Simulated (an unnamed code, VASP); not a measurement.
**As2PtS2 in two plane-wave programs**

One calculation is typed for both programs; each brings its own data sets. How far apart do they land? The cell is taken from a series of runs on this material, whose earlier steps may have relaxed, scaled, displaced or heated it; both programs get it as it stands.

Program: the unnamed code. Level of theory: plane waves, with VASP 6.6.1 beside it; PBE and PBE, spin-orbit coupling. Results are calculated unless marked as measured.

**1. Set-up**

The cell holds 5 atoms: 1 Pt, 2 S and 2 As. Cell: a = 3.601 Å, b = 3.601 Å, c = 35.100 Å, α = 90.0°, β = 90.0°, γ = 120.0°. Vacuum lies along c.

**2. VASP: single point, PBE, pair 1**

With cell and atoms fixed, the geometry can't cause a difference; cores, projectors, grids and the points listed under the comparison can.

Lines of VASP's logs that name or quote its potential files are left out.

Contents of INCAR:

```
SYSTEM = As2PtS2
PREC = Accurate
ENCUT = 400
EDIFF = 1E-06
NELM = 120
ISMEAR = 0
SIGMA = 0.01
LREAL = .FALSE.
ALGO = Normal
GGA = PE
NBANDS = 22
LASPH = .TRUE.
LORBIT = 11
LWAVE = .FALSE.
LCHARG = .FALSE.
ISIF = 2
LDIPOL = .TRUE.
IDIPOL = 3
DIPOL = 0.5 0.5 0.496
LVHAR = .TRUE.
GGA_COMPAT = .FALSE.
EFERMI = MIDGAP
NELMDL = -8
KPAR = 2
```

Contents of POSCAR:

```
As2PtS2
1.0
    3.6008887354      0.0000000000      0.0000000000
   -1.8004443677      3.1184611211      0.0000000000
    0.0000000000      0.0000000000     35.1000000000
Pt S As
1 2 2
Direct
    0.0000000000      0.0000000000      0.4502861351
    0.3333333333      0.6666666667      0.4844125448
    0.6666666667      0.3333333333      0.4152999303
    0.0000000000      0.0000000000      0.5847000697
    0.6666666667      0.3333333333      0.5459293210
```

Contents of KPOINTS:

```
Automatic mesh
0
Gamma
9 9 1
0 0 0
```

Potentials, in the order of the species: Pt, S and As (PBE family, release 64).

The run is started by

```
mpirun -np 2 vasp_std
```

Numbers of over 12 decimals in the logs are rounded to 6 here.

Output:

```text
[banner, memory and clock lines left out]
running    2 mpi-ranks, on    1 nodes
 distrk:  each k-point on    1 cores,    2 groups
 distr:  one band on    1 cores,    1 groups

 POSCAR found type information on POSCAR PtS As
 POSCAR found :  3 types and       5 ions
 LDA part: xc-table for (Slater+PW92), standard interpolation
 POSCAR, INCAR and KPOINTS ok, starting setup
 FFT: planning ... GRIDC
 FFT: planning ... GRID_SOFT
 FFT: planning ... GRID
 WAVECAR not read
 entering main loop
       N       E                     dE             d eps       ncg     rms          rms(c)
DAV:   1     0.236735998385E+03    0.23674E+03   -0.91648E+03   528   0.863E+02
DAV:   2     0.484363158645E+01   -0.23189E+03   -0.22162E+03   806   0.181E+02
DAV:   3    -0.250913858048E+02   -0.29935E+02   -0.29392E+02   648   0.784E+01
DAV:   4    -0.260116238762E+02   -0.92024E+00   -0.91373E+00   732   0.158E+01
DAV:   5    -0.260294923636E+02   -0.17868E-01   -0.17849E-01   666   0.216E+00
DAV:   6    -0.260302689168E+02   -0.77655E-03   -0.77643E-03   758   0.436E-01
DAV:   7    -0.260302975192E+02   -0.28602E-04   -0.28601E-04   688   0.747E-02
DAV:   8    -0.260302987228E+02   -0.12036E-05   -0.12036E-05   670   0.145E-02    0.176E+01
DAV:   9    -0.250182530148E+02    0.10120E+01   -0.75324E+00   630   0.257E+01    0.135E+01
DAV:  10    -0.248064551819E+02    0.21180E+00   -0.21679E+00   654   0.178E+01    0.448E+00
DAV:  11    -0.247039206550E+02    0.10253E+00   -0.37507E-01   740   0.893E+00    0.215E+00
DAV:  12    -0.246448719940E+02    0.59049E-01   -0.13212E-01   724   0.430E+00    0.564E-01
DAV:  13    -0.246414950060E+02    0.33770E-02   -0.55276E-02   612   0.209E+00    0.245E-01
DAV:  14    -0.246419901119E+02   -0.49511E-03   -0.64027E-03   668   0.479E-01    0.173E-01
[...]
DAV:  21    -0.246421910335E+02   -0.97907E-05   -0.60011E-07   478   0.418E-03    0.112E-02
DAV:  22    -0.246422149247E+02   -0.23891E-04   -0.27741E-06   522   0.704E-03    0.232E-03
DAV:  23    -0.246422255113E+02   -0.10587E-04   -0.87768E-07   506   0.380E-03    0.170E-03
DAV:  24    -0.246422343740E+02   -0.88627E-05   -0.38965E-07   454   0.210E-03    0.807E-04
DAV:  25    -0.246422416836E+02   -0.73096E-05   -0.24717E-07   456   0.127E-03    0.609E-04
DAV:  26    -0.246422437026E+02   -0.20190E-05   -0.46584E-08   432   0.940E-04    0.759E-04
DAV:  27    -0.246422475566E+02   -0.38540E-05   -0.11538E-07   450   0.721E-04    0.281E-04
DAV:  28    -0.246422481022E+02   -0.54563E-06   -0.16927E-08   420   0.367E-04
   1 F= -.24642248E+02 E0= -.24642248E+02  d E =0.000000E+00
```

Parts of OUTCAR (step 2):

```text
ion  position               nearest neighbor table
   1  0.000  0.000  0.450-   2 2.40   2 2.40   2 2.40   3 2.41   3 2.41   3 2.41
   2  0.333  0.667  0.484-   1 2.40   1 2.40   1 2.40
   3  0.667  0.333  0.415-   1 2.41   1 2.41   1 2.41
   4  0.000  0.000  0.585-   5 2.48   5 2.48   5 2.48
   5  0.667  0.333  0.546-   4 2.48   4 2.48   4 2.48

  LATTYP: Found a hexagonal cell.
 ALAT       =     3.6008887354
 C/A-ratio  =     9.7475936024

 Subroutine GETGRP returns: Found  6 space group operations
 (whereof  6 operations were pure point group operations)

The static configuration has the point symmetry C_3v.

 Found     12 irreducible k-points:

   k-points           NKPTS =     12   k-points in BZ     NKDIM =     12   number of bands    NBANDS=     22

   dimension x,y,z NGX =    24 NGY =   24 NGZ =  240
   dimension x,y,z NGXF=    48 NGYF=   48 NGZF=  480

   ENCUT  =  400.0 eV  29.40 Ry    5.42 a.u.   5.87  5.87 57.24*2*pi/ulx,y,z

   NELECT =      32.0000    total number of electrons

 k-points in reciprocal lattice and weights: Automatic mesh
   0.00000000  0.00000000  0.00000000       0.012
   0.11111111 -0.00000000  0.00000000       0.074
   0.22222222  0.00000000  0.00000000       0.074
   0.33333333  0.00000000  0.00000000       0.074
   0.44444444  0.00000000  0.00000000       0.074
   0.11111111  0.11111111  0.00000000       0.074
   0.22222222  0.11111111  0.00000000       0.148
   0.33333333  0.11111111  0.00000000       0.148
   0.44444444  0.11111111  0.00000000       0.074
   0.22222222  0.22222222  0.00000000       0.074
   0.33333333  0.22222222  0.00000000       0.148
   0.33333333  0.33333333  0.00000000       0.025

 dipolmoment           0.000000      0.000000     -0.031173 electrons x Angstroem

 average (electrostatic) potential at core
       1 -77.5135       2 -94.8883       3 -94.5049       4 -57.0328       5 -57.2306

 E-fermi :  -1.8211

 k-point     1 :       0.0000    0.0000    0.0000
  band No.  band energies     occupation
    ...
     12      -3.9205      2.00000
     13      -3.9205      2.00000
     14      -3.0348      2.00000
     15      -3.0348      2.00000
     16      -2.1445      2.00000
     17      -0.5396      0.00000
     18      -0.5396      0.00000
     19      -0.4693      0.00000
     20       0.7050      0.00000
     21       0.7050      0.00000
    ...

 k-point     2 :       0.1111   -0.0000    0.0000
  band No.  band energies     occupation
    ...
     12      -4.0541      2.00000
     13      -3.8999      2.00000
     14      -3.6133      2.00000
     15      -3.3264      2.00000
     16      -2.0453      2.00000
     17      -0.9828      0.00000
     18      -0.6675      0.00000
     19      -0.0033      0.00000
     20       0.9133      0.00000
     21       1.0116      0.00000
    ...

 k-point     3 :       0.2222    0.0000    0.0000
  band No.  band energies     occupation
    ...
     12      -4.2364      2.00000
     13      -3.9346      2.00000
     14      -3.7467      2.00000
     15      -3.7086      2.00000
     16      -2.8552      2.00000
     17      -1.3635      0.00000
     18      -0.8673      0.00000
     19      -0.2037      0.00000
     20       1.5417      0.00000
     21       1.6268      0.00000
    ...

  Total        1.6349871      1.6349871      1.3070350      0.0000000      0.0000000      0.0000000
  in kB        6.6461138      6.6461138      5.3130102      0.0000000      0.0000000      0.0000000
  external PRESSURE =       6.2017459 kB  Pullay stress =       0.0000000 kB

  energy-cutoff  :      400.00
  volume of cell :      394.15
      direct lattice vectors                 reciprocal lattice vectors
     3.600888735  0.000000000  0.000000000     0.277709219  0.160335493  0.000000000
    -1.800444368  3.118461121  0.000000000     0.000000000  0.320670985  0.000000000
     0.000000000  0.000000000 35.100000000     0.000000000  0.000000000  0.028490028

 POSITION                                       TOTAL-FORCE (eV/Angst)
 -----------------------------------------------------------------------------------
      0.00000      0.00000     15.80504        -0.000000     -0.000000     -0.126143
     -0.00000      2.07897     17.00288         0.000000     -0.000000     -0.125395
      1.80044      1.03949     14.57703         0.000000      0.000000     -0.056786
      0.00000      0.00000     20.52297        -0.000000     -0.000000      0.282697
      1.80044      1.03949     19.16212        -0.000000     -0.000000      0.025626
 -----------------------------------------------------------------------------------
    total drift:                               -0.000000      0.000000      0.000374

  FREE ENERGIE OF THE ION-ELECTRON SYSTEM (eV)
  ---------------------------------------------------
  free  energy   TOTEN  =       -24.6422481022 eV

  energy  without entropy=      -24.6422481022  energy(sigma->0) =      -24.64224810

 vacuum level on the upper side and lower side of the slab         2.522         3.023

 total charge
# of ion       s       p       d       tot
------------------------------------------
    1        0.682   0.746   7.973   9.402
    2        1.366   2.258   0.000   3.624
    3        1.360   2.267   0.000   3.627
    4        1.292   1.395   0.042   2.730
    5        1.303   1.360   0.056   2.719
--------------------------------------------------
tot          6.004   8.026   8.072  22.102

[... 3 further parts left out ...]
```

**3. The unnamed code: single point, PBE, pair 1**

The unnamed code runs on its PAW soft_1 files.

The same cell, functional and mesh now go to the unnamed code, which takes its cutoff from its data sets.

Contents of input.yaml:

```yaml
crystal:
  lattice:
    - [3.6008887354, 0.0, 0.0]
    - [-1.8004443677, 3.1184611211, 0.0]
    - [0.0, 0.0, 35.1]
  atoms:
    - { symbol: Pt, position: [0.0, 0.0, 0.4502861351] }
    - { symbol: S, position: [0.3333333333, 0.6666666667, 0.4844125448] }
    - { symbol: S, position: [0.6666666667, 0.3333333333, 0.4152999303] }
    - { symbol: As, position: [0.0, 0.0, 0.5847000697] }
    - { symbol: As, position: [0.6666666667, 0.3333333333, 0.545929321] }
  periodic: [true, true, false]
kpoints:
  mp_grid: { grid: [9, 9, 1] }
hamiltonian:
  xc: pbe
  pseudopotentials: { kind: paw, paw: { folder: soft_1 } }
scf:
  occupations: { method: fixed }
  n_extra_bands: 5
output:
  eigenvalues: true
  forces: true
  stress: true
  band_densities: [{ e_range: [-0.08, 0] }, { e_range: [0.29, 0.42] }]
  volumetric_format: npy
```

The run is started by

```
dft run input.yaml --threads 4 --pin off --max-ram 17510MiB --backend cpu --events-out ev --progress --plain --runs-dir out
```

Output:

```text
scf.n_extra_bands = 5 over 30 filled bands (N_el = 60.0): the run solves 35 bands
Engine: dft, aarch64-unknown-linux-gnu
Pseudopotentials: kind: paw
Pseudopotential: Pt, paw, valence charge 18, recommended cutoff 420 eV (normal), soft_1/Pt.paw
Pseudopotential: S, paw, valence charge 6, recommended cutoff 420 eV (normal), soft_1/S.paw
Pseudopotential: As, paw, valence charge 15, recommended cutoff 420 eV (normal), soft_1/As.paw
Functional definition: PBE
  parameter kappa = 0.804
  parameter beta = 0.066725
  exchange = pbe_x(kappa = kappa, mu = beta*pi^2/3)
  correlation = pbe_c(beta = beta)
Crystal: 5 atoms, lattice volume = 394.146 Å³
Basis set: ecut = 420 eV, 7593 PW (Γ), exchange–correlation on 50×50×480 points (8 copies of the dense FFT grid, shifted against one another)
Bands: 35, of which v1, the nominal top of the filled ones, is band 30 counted from 1 (29 counted from 0)
Symmetry: 6 space group operations
Space group: P3m1 (ITA 156), of the structure as read, at distance tolerance 7.3e-5 Å
k-points: 12 of 81 (time reversal used)
Non-local potential: Pt, projectors of the file, l = 0: 3, l = 1: 2, l = 2: 2, l = 3: 1
Non-local potential: S, projectors of the file, l = 0: 2, l = 1: 2, l = 2: 1
Non-local potential: As, projectors of the file, l = 0: 2, l = 1: 2, l = 2: 3, l = 3: 1
PAW form: soft (Blöchl's): semilocal exchange-correlation on the pseudo side does not see the compensation charge
PAW one-centre angular grid: Pt, 590 points (default); XC on 64 Gauss nodes
PAW one-centre angular grid: S, 110 points (default); XC on 64 Gauss nodes
PAW one-centre angular grid: As, 590 points (default); XC on 64 Gauss nodes
Initial density: superposition of atomic densities (neutral atoms: chi_scale 0, normalization atom)
Initial wavefunctions: pseudopotential atomic-orbital guess
Functional: x = pbe(κ = 0.804, μ = 0.219515), c = pbe(β = 0.066725)
SCF iter   1: F=—  HF=-24043.411439 eV  |F-HF|=—  |Δ(HF+E_count)|=         —  Δρ=3.90e-2  dr2=7.89e0  ethr=3.10e-3  ⟨swp⟩=7.5  Hψ=2036  notcnv=0  defer=33
preconditioner: auto → Resta (q_TF=auto, 1.994 Å⁻¹)  ε∞=2.6  [insulator: Δε(μ)=0.964 eV  Ē_g=8.262 eV  n_scr=22 (ndim 8)  ℏωp=10.6 eV  f_vac=0.725  ε∞_Penn≈2.6  vacuum switching on, ρ_ref=5.0e-3 e/Å³]
SCF iter   2: F=—  HF=-24043.101153 eV  |F-HF|=—  |Δ(HF+E_count)|=   3.10e-1  Δρ=2.48e-2  dr2=1.29e1  ethr=3.10e-3  ⟨swp⟩=4.8  Hψ=1219  notcnv=0  defer=36
SCF iter   3: F=—  HF=-24042.387259 eV  |F-HF|=—  |Δ(HF+E_count)|=   7.14e-1  Δρ=1.25e-2  dr2=4.92e0  ethr=3.10e-3  ⟨swp⟩=4.8  Hψ=928  notcnv=0  defer=33
SCF iter   4: F=—  HF=-24042.100200 eV  |F-HF|=—  |Δ(HF+E_count)|=   2.87e-1  Δρ=8.89e-3  dr2=4.11e-1  ethr=3.10e-3  ⟨swp⟩=2.8  Hψ=672  notcnv=0  defer=35
SCF iter   5: F=—  HF=-24042.102115 eV  |F-HF|=—  |Δ(HF+E_count)|=   1.91e-3  Δρ=2.50e-3  dr2=1.97e-1  ethr=6.85e-4  ⟨swp⟩=3.2  Hψ=625  notcnv=0  defer=36
SCF iter   6: F=—  HF=-24042.089192 eV  |F-HF|=—  |Δ(HF+E_count)|=   1.29e-2  Δρ=1.28e-3  dr2=9.55e-2  ethr=3.29e-4  ⟨swp⟩=3.6  Hψ=594  notcnv=0  defer=36
SCF iter   7: F=—  HF=-24042.083995 eV  |F-HF|=—  |Δ(HF+E_count)|=   5.20e-3  Δρ=8.28e-4  dr2=2.47e-2  ethr=1.59e-4  ⟨swp⟩=1.8  Hψ=456  notcnv=0  defer=36
SCF iter   8: F=—  HF=-24042.088575 eV  |F-HF|=—  |Δ(HF+E_count)|=   4.58e-3  Δρ=1.15e-3  dr2=5.93e-2  ethr=4.11e-5  ⟨swp⟩=4.0  Hψ=737  notcnv=0  defer=36  recentre
SCF iter   9: F=—  HF=-24042.083116 eV  |F-HF|=—  |Δ(HF+E_count)|=   5.46e-3  Δρ=1.94e-4  dr2=1.81e-4  ethr=4.11e-5  ⟨swp⟩=4.0  Hψ=820  notcnv=0  defer=36
SCF iter  10: F=—  HF=-24042.083181 eV  |F-HF|=—  |Δ(HF+E_count)|=   6.48e-5  Δρ=1.46e-4  dr2=2.97e-4  ethr=3.01e-7  ⟨swp⟩=4.1  Hψ=1095  notcnv=0  defer=36
SCF iter  11: F=—  HF=-24042.083135 eV  |F-HF|=—  |Δ(HF+E_count)|=   4.62e-5  Δρ=7.51e-5  dr2=8.57e-5  ethr=3.01e-7  ⟨swp⟩=2.9  Hψ=778  notcnv=0  defer=36
SCF iter  12: F=—  HF=-24042.083178 eV  |F-HF|=—  |Δ(HF+E_count)|=   4.35e-5  Δρ=2.85e-5  dr2=3.14e-5  ethr=1.43e-7  ⟨swp⟩=2.4  Hψ=564  notcnv=0  defer=35
SCF iter  13: F=—  HF=-24042.083175 eV  |F-HF|=—  |Δ(HF+E_count)|=   3.11e-6  Δρ=9.87e-6  dr2=1.44e-6  ethr=5.23e-8  ⟨swp⟩=2.7  Hψ=701  notcnv=0  defer=35
SCF iter  14: F=—  HF=-24042.083175 eV  |F-HF|=—  |Δ(HF+E_count)|=   3.72e-8  Δρ=4.64e-6  dr2=1.78e-7  ethr=2.41e-9  ⟨swp⟩=3.3  Hψ=883  notcnv=0  defer=35
SCF iter  15: F=-24042.083175 eV  HF=-24042.083175 eV  |F-HF|=6.97e-8  |Δ(HF+E_count)|=   1.44e-8  Δρ=2.12e-6  dr2=7.64e-8  ethr=1.67e-10  ⟨swp⟩=23.5  Hψ=3127  notcnv=0
SCF 1 converged in 15 iterations: F = -24042.083175 eV  dr2 = 7.64e-8
  greatest PAW one-centre occupation: 1.000 electrons in one spin orbital (limit 2), on the Pt atom at site 0 (counted from 0), in its partial waves of l = 0
SCF converged after 15 iterations
Free energy (F): -24042.083175 eV
Harris-Foulkes:  -24042.083175 eV  (|F-HF|=6.97e-8)
Internal energy: -24042.083175 eV  (E = F + TS)
E sigma→0 (E₀):  -24042.083175 eV
Fermi energy:    -4.824954 eV
--- Per-component energies (eV) ---
  E_band       = -1727.735833
  E_kinetic    = 999.398392
  E_local      = -187762.268400  (includes V_loc(G=0)·N_el)
  E_nonlocal   = -513.828206
  E_hartree    = 93346.518671
  E_xc         = -549.979119
  E_vxc        = -582.987817  (∫ρ·V_xc dr)
  E_paw        = -14727.224740  (= ΣΔE_a)
  E_vpaw       = -561.038639  (= ΣTr[D̂ρ^β])
  E_aug_tail   = 0.001120  (compensation charges beyond the density's cutoff)
  E_ewald      = 85165.299108
  E_smearing   = -0.000000  (= −TS)
  E_closure    = 0.000000  (closes the sum)
  Σ components = -24042.083175   (vs F -24042.083175, Δ=0.00e0)
--- Forces (eV/Å), atoms counted from 1 ---
  atom   1  Pt     0.00000000     0.00000000    -0.11898205
  atom   2  S      0.00000000     0.00000000    -0.09641296
  atom   3  S      0.00000000     0.00000000    -0.09321848
  atom   4  As     0.00000000     0.00000000     0.20116956
  atom   5  As     0.00000000     0.00000000     0.10743423
  max |Σ_I F_I| component: 9.71e-6 eV/Å
--- 2D stress c σ (N/m, compression-positive) ---
        2.445009       0.000000       0.000000
       -0.000000       2.445009       0.000000
        0.000000       0.000000       0.000000
  P = ½ c Tr σ = 2.4450 N/m
--- Band table (eV; the first three rows and the last of 12) ---
  k-point 0: bands = [... 26 lower, -6.7033, -5.7953, -5.7953, -4.9226, -3.3155, -3.3155, -3.2212, -2.0650, ... 1 higher]
  k-point 1: bands = [... 26 lower, -6.6800, -6.3912, -6.0888, -4.8250, -3.7603, -3.4441, -2.7666, -1.8492, ... 1 higher]
  k-point 2: bands = [... 26 lower, -6.7149, -6.5229, -6.4825, -5.6384, -4.1426, -3.6444, -2.9688, -1.2355, ... 1 higher]
  k-point 11: bands = [... 26 lower, -7.9298, -7.3217, -7.1033, -6.8153, -4.3537, -3.8202, -2.5606, -1.2006, ... 1 higher]
--- Band densities, each state counted as filled ---
  window                                       electrons  max residual (eV)  cut levels
  e_range: [-0.08, 0]                           0.148148             1.9e-6           0
  e_range: [0.29, 0.42]                         0.000000                  -           0
```

Elapsed: 7.9 s, on 4 threads of Arm Neoverse V1, shared host; peak memory 0.73 GiB.

**4. Comparison**

Known differences besides the potentials themselves: fixed occupations in the unnamed code, narrow Gaussian smearing in VASP; the unnamed code cuts the interaction across the vacuum, VASP repeats the sheet with a dipole correction (LDIPOL); the data sets hold 60 valence electrons in the unnamed code (on its PAW soft_1 files) and 32 in VASP; the cutoff is 420 eV in the unnamed code and 400 eV in VASP. Total energies have different zeros and are not compared.

Compared:

```csv
quantity,unnamed code,VASP,difference
gap on the k mesh (eV),0.450,0.448,+0.001
```

Forces (eV/Å; atoms numbered as in POSCAR):

```csv
atom,"unnamed code x, y, z","VASP x, y, z"
Pt1,"0.000, 0.000, -0.119","0.000, 0.000, -0.126"
S2,"0.000, 0.000, -0.096","0.000, 0.000, -0.125"
S3,"0.000, 0.000, -0.093","0.000, 0.000, -0.057"
As4,"0.000, 0.000, 0.201","0.000, 0.000, 0.283"
As5,"0.000, 0.000, 0.107","0.000, 0.000, 0.026"
```

The forces differ by 32 meV/Å r.m.s., which is 36.7 % of the r.m.s. force of 0.088 eV/Å (both taken over all components). A gap on the mesh is an upper bound, since the band edges may lie between its points; neither run holds spin-orbit coupling, which can move the band edges of a compound of Pt. Where the cell holds vacuum, a pressure given here is an average over it and none of the material.

**5. Further runs**

Further runs change the set-up of one program: the unnamed code's method, potentials or start, or VASP's data sets, cutoff or form of LDA. The table gives the unnamed code less VASP for each quantity, since a change that brings one quantity closer may part another.

```
                                                                run  r.m.s. force difference (meV/Å)  gap on the k mesh (eV)
                                                           as above                               32                  0.0012
VASP with the data sets Pt_sv_GW, S and As_d and a cutoff of 520 eV                              9.7                 -0.0048
```

**6. The unnamed code: single point, PBE, pair 2**

A single point takes one fixed geometry, so differences don't come from the geometry; what else differs is listed under the comparison.

The cell is taken from a series of runs on this material, whose earlier steps may have relaxed, scaled, displaced or heated it; both programs get it as it stands.

input.yaml, the sections that differ from step 3:

```yaml
kpoints:
  mp_grid: { grid: [6, 6, 1] }
  band_path:
    path:
      - [0, 0, 0]
      - [0.5, 0, 0]
      - [0.3333333333333, 0.3333333333333, 0]
      - [0, 0, 0]
    npoints: 10
scf:
  occupations: { method: fermi_dirac, width: 0.02 }
  n_extra_bands: 5
output:
  eigenvalues: true
  forces: true
  stress: true
  write_density: true
  write_potential: true
  elf: true
  volumetric_format: npy
# crystal, hamiltonian: as in step 3
```

Output:

```text
[...]
Crystal: 5 atoms, lattice volume = 394.146 Å³
Basis set: ecut = 420 eV, 7593 PW (Γ), exchange–correlation on 50×50×480 points (8 copies of the dense FFT grid, shifted against one another)
Bands: 35, of which v1, the nominal top of the filled ones, is band 30 counted from 1 (29 counted from 0)
Symmetry: 6 space group operations
[...]
k-points: 7 of 36 (time reversal used)
[...]
k-point 0: bands = [... 26 lower, -6.6893, -5.7727, -5.7727, -4.9104, -3.2979, -3.2979, -3.2018, -2.0445, ... 1 higher]
  k-point 1: bands = [... 26 lower, -6.7559, -6.3607, -6.2812, -5.2413, -3.8459, -3.5474, -2.9491, -1.4592, ... 1 higher]
  k-point 2: bands = [... 26 lower, -7.5228, -6.9794, -6.9365, -5.9173, -4.3599, -3.5964, -2.9439, -1.6359, ... 1 higher]
  k-point 6: bands = [... 26 lower, -7.9129, -7.3056, -7.0874, -6.7993, -4.3356, -3.8073, -2.5449, -1.1838, ... 1 higher]
[key lines of the parts left out:]
SCF converged after 11 iterations
Free energy (F): -24042.094399 eV
Fermi energy:    -4.655196 eV
P = ½ c Tr σ = 2.4919 N/m
```

It took 8.9 s on 4 threads of Arm Neoverse V1, shared host; peak memory 0.8 GiB.

(Part 1 of 2 ends here.)

[Lines on the potential files, build, host, timing and source positions are cut from VASP's logs without a mark.]

[Logs are printed without paths, hosts, clocks, repeated set-up lines and the standing remarks that a program may print on its own settings, such as how far it seeks lower states.]

[Hosts, paths, dates, database ids (printed as entryN), source tags and the programs' standing remarks are cut or masked in the printed files.]

[VASP runs that did not converge can be left out without a line of their own.]
